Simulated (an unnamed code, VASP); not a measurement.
# AlN in two plane-wave programs, part 2 of 2

One calculation is typed for both programs; each brings its own data sets. How far apart do they land? The cell is taken from a series of runs on this material, whose earlier steps may have relaxed, scaled, displaced or heated it; both programs get it as it stands.

VASP 6.6.1 and the unnamed code.

So far: The structure; VASP: G0W0 gap, PBE.

### 3. The unnamed code: G0W0 gap, PBE

Level of this step: the unnamed code beside VASP: G0W0 on Kohn-Sham DFT, plane waves, PBE (unnamed code).

The unnamed code runs on its PAW soft_1 files.

The same cell, functional and mesh now go to the unnamed code, which takes its cutoff from its data sets.

input.yaml reads:

```yaml
crystal:
  lattice:
    - [3.1334358413, 0.0, 0.0]
    - [-1.5667179207, 2.7136350397, 0.0]
    - [0.0, 0.0, 28.7]
  atoms:
    - { symbol: Al, position: [0.3333333333, 0.6666666667, 0.4535236437] }
    - { symbol: "N", position: [0.6666666667, 0.3333333333, 0.4522957328] }
    - { symbol: Al, position: [0.6666666667, 0.3333333333, 0.5449630807] }
    - { symbol: "N", position: [0.0, 0.0, 0.5477042672] }
  periodic: [true, true, false]
kpoints:
  mp_grid: { grid: [6, 6, 1] }
hamiltonian:
  xc: pbe
  pseudopotentials: { kind: paw, paw: { folder: soft_1 } }
scf:
  occupations: { method: fixed }
  convergence: { dr2_threshold: 1.0e-10 }
gw:
  n_empty_bands: 359
  ecut_chi: 75.0
  qp_bands: [v2, c2]
  qp_kpoints: band_edges
  screening: { model: contour_deformation }
```

On the command line:

```sh
dft run input.yaml --threads 4 --pin off --max-ram 17510MiB --backend cpu --events-out ev --progress --plain --runs-dir out
```

Numbers of over 12 decimals in the logs are rounded to 6 here.

The program printed:

```text
Engine: dft, aarch64-unknown-linux-gnu
Pseudopotentials: kind: paw
Pseudopotential: Al, paw, valence charge 3, recommended cutoff 420 eV (normal), soft_1/Al.paw
Pseudopotential: N, paw, valence charge 5, recommended cutoff 420 eV (normal), soft_1/N.paw
Functional definition: PBE
  parameter kappa = 0.804
  parameter beta = 0.066725
  exchange = pbe_x(kappa = kappa, mu = beta*pi^2/3)
  correlation = pbe_c(beta = beta)
Crystal: 4 atoms, lattice volume = 244.036 Å³
Basis set: ecut = 420 eV, 4727 PW (Γ)
Bands: 12, of which v1, the nominal top of the filled ones, is band 8 counted from 1 (7 counted from 0)
Symmetry: 6 space group operations
Space group: P3m1 (ITA 156), of the structure as read, at distance tolerance 6.2e-5 Å
k-points: 7 of 36 (time reversal used)
Non-local potential: Al, projectors of the file, l = 0: 2, l = 1: 2, l = 2: 1
Non-local potential: N, projectors of the file, l = 0: 2, l = 1: 2, l = 2: 1
PAW form: soft (Blöchl's): semilocal exchange-correlation on the pseudo side does not see the compensation charge
PAW one-centre angular grid: Al, 110 points (default); XC on 64 Gauss nodes
PAW one-centre angular grid: N, 110 points (default); XC on 64 Gauss nodes
Initial density: superposition of atomic densities (neutral atoms: chi_scale 0, normalization atom)
Initial wavefunctions: pseudopotential atomic-orbital guess
Functional: x = pbe(κ = 0.804, μ = 0.219515), c = pbe(β = 0.066725)
SCF iter   1: F=—  HF=-1853.142239 eV  |F-HF|=—  |Δ(HF+E_count)|=         —  Δρ=8.18e-2  dr2=2.17e1  ethr=3.10e-3  ⟨swp⟩=7.0  Hψ=626  notcnv=0  defer=14
preconditioner: auto → none  [insulator: Δε(μ)=5.228 eV  Ē_g=13.724 eV  n_scr=14 (ndim 8)  ℏωp=9.5 eV  f_vac=0.719  ε∞_Penn≈1.5]
SCF iter   2: F=—  HF=-1848.054708 eV  |F-HF|=—  |Δ(HF+E_count)|=    5.09e0  Δρ=5.31e-2  dr2=5.38e0  ethr=3.10e-3  ⟨swp⟩=6.0  Hψ=397  notcnv=0  defer=13
SCF iter   3: F=—  HF=-1846.702670 eV  |F-HF|=—  |Δ(HF+E_count)|=    1.35e0  Δρ=1.30e-2  dr2=5.03e-1  ethr=3.10e-3  ⟨swp⟩=4.0  Hψ=283  notcnv=0  defer=14
SCF iter   4: F=—  HF=-1846.716606 eV  |F-HF|=—  |Δ(HF+E_count)|=   1.39e-2  Δρ=8.40e-3  dr2=6.76e-1  ethr=3.10e-3  ⟨swp⟩=3.3  Hψ=211  notcnv=0  defer=13
SCF iter   5: F=—  HF=-1846.617423 eV  |F-HF|=—  |Δ(HF+E_count)|=   9.92e-2  Δρ=2.44e-3  dr2=1.15e-1  ethr=3.10e-3  ⟨swp⟩=2.1  Hψ=168  notcnv=0  defer=14
SCF iter   6: F=—  HF=-1846.599132 eV  |F-HF|=—  |Δ(HF+E_count)|=   1.83e-2  Δρ=9.83e-4  dr2=1.67e-2  ethr=7.20e-4  ⟨swp⟩=3.0  Hψ=130  notcnv=0  defer=14
SCF iter   7: F=—  HF=-1846.597079 eV  |F-HF|=—  |Δ(HF+E_count)|=   2.05e-3  Δρ=4.13e-4  dr2=1.36e-3  ethr=1.05e-4  ⟨swp⟩=3.3  Hψ=212  notcnv=0  defer=14
SCF iter   8: F=—  HF=-1846.596777 eV  |F-HF|=—  |Δ(HF+E_count)|=   3.02e-4  Δρ=1.66e-4  dr2=2.19e-4  ethr=8.52e-6  ⟨swp⟩=3.4  Hψ=182  notcnv=0  defer=14
SCF iter   9: F=—  HF=-1846.596737 eV  |F-HF|=—  |Δ(HF+E_count)|=   3.97e-5  Δρ=4.11e-5  dr2=7.58e-6  ethr=1.37e-6  ⟨swp⟩=2.7  Hψ=140  notcnv=0  defer=14
SCF iter  10: F=—  HF=-1846.596737 eV  |F-HF|=—  |Δ(HF+E_count)|=   1.42e-7  Δρ=1.08e-5  dr2=1.43e-7  ethr=4.74e-8  ⟨swp⟩=2.9  Hψ=170  notcnv=0  defer=14
SCF iter  11: F=—  HF=-1846.596737 eV  |F-HF|=—  |Δ(HF+E_count)|=   1.02e-7  Δρ=2.14e-6  dr2=8.66e-9  ethr=8.93e-10  ⟨swp⟩=3.4  Hψ=173  notcnv=0  defer=14
SCF iter  12: F=—  HF=-1846.596737 eV  |F-HF|=—  |Δ(HF+E_count)|=   2.86e-9  Δρ=1.91e-6  dr2=9.60e-9  ethr=5.41e-11  ⟨swp⟩=2.7  Hψ=166  notcnv=0  defer=14
SCF iter  13: F=—  HF=-1846.596737 eV  |F-HF|=—  |Δ(HF+E_count)|=   2.35e-9  Δρ=3.59e-7  dr2=7.33e-10  ethr=5.41e-11  ⟨swp⟩=2.9  Hψ=159  notcnv=0  defer=14
SCF iter  14: F=—  HF=-1846.596737 eV  |F-HF|=—  |Δ(HF+E_count)|=  1.52e-10  Δρ=1.20e-7  dr2=1.32e-10  ethr=1.00e-12  ⟨swp⟩=10.9  Hψ=586  notcnv=0
SCF iter  15: F=-1846.596737 eV  HF=-1846.596737 eV  |F-HF|=4.55e-13  |Δ(HF+E_count)|=  2.64e-11  Δρ=4.29e-8  dr2=5.89e-12  ethr=1.00e-12  ⟨swp⟩=2.0  Hψ=147  notcnv=0
SCF 1 converged in 15 iterations: F = -1846.596737 eV  dr2 = 5.89e-12
  greatest PAW one-centre occupation: 0.793 electrons in one spin orbital (limit 2), on the N atom at site 1 (counted from 0), in its partial waves of l = 0
NSCF: frozen V_eff on 7 k-points
G₀W₀ screening: q 1/7
[... further progress lines ...]
SCF converged after 15 iterations
Free energy (F): -1846.596737 eV
Harris-Foulkes:  -1846.596737 eV  (|F-HF|=4.55e-13)
Internal energy: -1846.596737 eV  (E = F + TS)
E sigma→0 (E₀):  -1846.596737 eV
Fermi energy:    -5.347145 eV
--- Per-component energies (eV) ---
  E_band       = -166.744710
  E_kinetic    = 307.770782
  E_local      = -15529.579987  (includes V_loc(G=0)·N_el)
  E_nonlocal   = 90.096858
  E_hartree    = 7611.788776
  E_xc         = -195.576519
  E_vxc        = -210.433120  (∫ρ·V_xc dr)
  E_paw        = -1195.721353  (= ΣΔE_a)
  E_vpaw       = -48.178597  (= ΣTr[D̂ρ^β])
  E_aug_tail   = 0.001742  (compensation charges beyond the density's cutoff)
  E_ewald      = 7064.622965
  E_smearing   = -0.000000  (= −TS)
  E_closure    = -0.000000  (closes the sum)
  Σ components = -1846.596737   (vs F -1846.596737, Δ=0.00e0)
--- Band table (eV; the first three rows and the last of 7) ---
  k-point 0: bands = [... 4 lower, -6.7518, -6.4746, -5.9941, -5.9941, -2.6938, -0.9540 (-0.9569°), -0.2193, 0.3670]
  k-point 1: bands = [... 4 lower, -7.2093, -6.9708, -6.1855, -6.0437, -1.7648 (-1.7648°), -0.4563 (-0.4577°), 0.3223, 0.8407]
  k-point 2: bands = [... 4 lower, -7.5774, -7.3620, -6.5335, -5.5466, -0.6192, -0.2560, 0.9331, 1.8747]
  k-point 6: bands = [... 4 lower, -9.2699, -8.8061, -6.2670, -5.3471, -0.6411, 1.4507, 1.7837, 2.7762]
  ° read free of the cell's end (the report's vacuum.weakly_bound_levels)
--- G₀W₀: contour deformation, 6 samples at zero and on the imaginary axis and 2 off it, 36 q-points, 359 empty bands' worth ---
  eigenvalues of the whole cell's RPA ε∞ on this k-mesh (on a slab, of 1 + 4πα/V) = 1.1649, 1.7367, 1.7367; static W/v taken at q = 0 is 0.703806
  bands read: the sum over 367 bands ends inside a degenerate multiplet in 1 slot, whose members it reads at an even weight; the widest, k=0: bands 367 to 368 (counted from 1) at 1/2 each
  gw.qp_kpoints: band_edges: 7 of 7 stored k-points solved, in 1 pass; an edge of the gap read off the rows below is read off those points alone
    ik  band        ε_KS         Σx   Σc(E_QP)       V_xc       Z   E_QP_lin       E_QP  E_QP is
     0     7     -5.9941   -22.0436     3.3702   -17.7606  0.7590    -6.9215    -6.9068  root
     0     8     -5.9941   -22.0436     3.3702   -17.7606  0.7590    -6.9215    -6.9068  root
     0     9     -2.6938    -6.2887    -2.6294    -9.7781  0.8295    -1.8253    -1.8338  root
     0    10     -0.9540    -3.7883    -1.8052    -6.2847  0.8620    -0.2569    -0.2629  root
     1     7     -6.1855   -21.9985     3.4050   -17.6486  0.7577    -7.1466    -7.1303  root
     1     8     -6.0437   -18.5790     2.8094   -14.6954  0.7591    -7.1415    -7.1179  root
     1     9     -1.7648    -5.9124    -2.5341    -9.3316  0.8286    -0.8697    -0.8797  root
     1    10     -0.4563    -4.2258    -2.0979    -7.1006  0.8476     0.3294     0.3207  root
     2     7     -6.5335   -21.9436     3.4782   -17.4660  0.7552    -7.5522    -7.5330  root
     2     8     -5.5466   -19.2499     2.8132   -15.4450  0.7583    -6.5572    -6.5383  root
     2     9     -0.6192    -5.4940    -3.1650    -9.6366  0.8152     0.3731     0.3584  root
     2    10     -0.2560    -5.9348    -3.2882   -10.2541  0.8094     0.7925     0.7750  root
     3     7     -6.6930   -21.9261     3.5128   -17.3908  0.7540    -7.7360    -7.7154  root
     3     8     -5.5176   -19.1816     2.8393   -15.3519  0.7554    -6.5274    -6.5079  root
     3     9     -1.2958    -5.8925    -3.3807   -10.2319  0.8138    -0.3248    -0.3371  root
     3    10      0.0372    -5.3523    -3.4764    -9.8611  0.8114     1.0878     1.0695  root
     4     7     -6.8106   -21.5180     3.4762   -17.0072  0.7526    -7.8673    -7.8452  root
     4     8     -5.6304   -19.1104     2.8012   -15.3016  0.7592    -6.6575    -6.6380  root
     4     9     -0.6400    -4.8960    -2.6796    -8.4729  0.8255     0.2699     0.2573  root
     4    10      0.1719    -6.2750    -3.1685   -10.5094  0.8057     1.2579     1.2376  root
     5     7     -6.7701   -19.0917     3.0073   -14.9816  0.7535    -7.9004    -7.8728  root
     5     8     -5.3804   -19.5835     2.8588   -15.7651  0.7564    -6.3575    -6.3399  root
     5     9     -0.6455    -6.0875    -3.4645   -10.5659  0.8056     0.3839     0.3684  root
     5    10      0.5085    -5.1713    -3.3928    -9.5788  0.8040     1.5424     1.5231  root
     6     7     -6.2670   -19.6152     2.8695   -15.7219  0.7606    -7.3097    -7.2907  root
     6     8     -5.3471   -19.5987     2.9290   -15.7024  0.7535    -6.3329    -6.3144  root
     6     9     -0.6411    -5.5649    -3.6214   -10.1597  0.8054     0.3468     0.3322  root
     6    10      1.4507    -5.1728    -3.7559    -9.9545  0.8001     2.4981     2.4764  root
```

It took 1.7 min on 4 threads of Arm Neoverse V1, shared host; peak memory 2.7 GiB.

Reading the cycles: dr2 is the Hartree energy of the density residual (eV), the measure of convergence; HF is the Harris–Foulkes estimate of the energy, which meets the free energy F at convergence.

### 4. Comparison

Known differences besides the potentials themselves: fixed occupations in the unnamed code, narrow Gaussian smearing in VASP; the unnamed code cuts the interaction across the vacuum, VASP repeats the sheet without a dipole correction; the cutoff is 420 eV in the unnamed code and 450 eV in VASP; VASP leaves aspherical gradient terms in its spheres out (LASPH is not set), the unnamed code keeps them; the unnamed code integrates over frequency by contour deformation, VASP on a grid of NOMEGA points; the unnamed code's G0W0 levels solve the quasiparticle equation, VASP's are linearised. Total energies have different zeros and are not compared.

Compared:

| quantity | unnamed code | VASP | difference |
| --- | --- | --- | --- |
| G0W0 gap on the mesh (eV) | 4.48 | 4.76 | -0.28 |
| Kohn-Sham gap under it (eV) | 2.65 | 2.68 | -0.02 |

Where the cell holds vacuum, a pressure given here is an average over it and none of the material.

### 5. Outcome

```yaml
difference_in_g0w0_gap_on_the_mesh_g0w0_gap_pbe: -0.28 eV
```

In words: The difference in G0W0 gap on the mesh is -0.28 eV (G0W0 gap, PBE). What causes the difference of the G0W0 gap, PBE pair stays open here. Such differences can come from data sets, numerical settings and the points named under the comparisons, not from the functional's error against experiment.

[Lines on the potential files, build, host, timing and source positions are cut from VASP's logs without a mark.]

[Logs are printed without paths, hosts, clocks, repeated set-up lines and the standing remarks that a program may print on its own settings, such as how far it seeks lower states.]

[Hosts, paths, dates, database ids (printed as entryN), source tags and the programs' standing remarks are cut or masked in the printed files.]

[VASP runs that did not converge can be left out without a line of their own.]
